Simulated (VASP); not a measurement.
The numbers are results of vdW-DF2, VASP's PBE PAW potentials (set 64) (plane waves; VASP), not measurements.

The input files of a VASP run:

### KPOINTS
```
K-points
0
Gamma
  7 7 7
```

INCAR:
```
# general
SYSTEM    =  EuS
PREC      =  Accurate
ENCUT     =  520
LREAL     =  .False.
LASPH     =  .True.

# electronic loop
EDIFF     =  1E-6
NELM      =  100
ALGO      =  Normal
LMAXMIX   =  6

# smearing
ISMEAR    =  0
SIGMA     =  0.05

# functional
GGA       =  ML
LUSE_VDW  =  .True.
AGGAC     =  0.0
ZAB_VDW   =  -1.8867

# ions
IBRION    =  2
NSW       =  60
ISIF      =  3
EDIFFG    =  -0.01

# output
LWAVE     =  .False.
LCHARG    =  .False.
```

POSCAR:
```
EuS
1.0
  0.0000000000   2.9850000000   2.9850000000
  2.9850000000   0.0000000000   2.9850000000
  2.9850000000   2.9850000000   0.0000000000
Eu S
1 1
Direct
  0.0000000000   0.0000000000   0.0000000000
  0.5000000000   0.5000000000   0.5000000000
```

POTCAR, in this order: Eu_2 S (PBE.64 set). Program: vasp_std.

The 4f electrons are frozen in the core of the lanthanide potential, so 4f levels, which can set the real gap, and their magnetism are missing.

Predict the energy per atom (σ→0), volume per atom.

| Property | Result |
|---|---|
| energy per atom (σ→0) | -3.219 eV/atom |
| volume per atom | 26.98 Å³/atom |

**OSZICAR**
```
...
       N       E                     dE             d eps       ncg     rms          rms(c)
DAV:   1    -0.643955247755E+01   -0.16886E-02   -0.28814E-02   631   0.161E+00    0.300E-01
DAV:   2    -0.643838099042E+01    0.11715E-02   -0.23050E-03   657   0.292E-01    0.109E-01
DAV:   3    -0.643813654275E+01    0.24445E-03   -0.49647E-04   679   0.193E-01    0.595E-02
DAV:   4    -0.643811074565E+01    0.25797E-04   -0.41485E-05   716   0.799E-02    0.404E-02
DAV:   5    -0.643810853145E+01    0.22142E-05   -0.18266E-05   697   0.461E-02    0.142E-02
DAV:   6    -0.643810881479E+01   -0.28334E-06   -0.13384E-06   322   0.886E-03
   3 F= -.64381088E+01 E0= -.64381088E+01  d E =-.193261E-02
```

The compound is EuS in the rock salt structure. This run relaxes it. Symmetry was kept, so distortions that lower it aren't found.
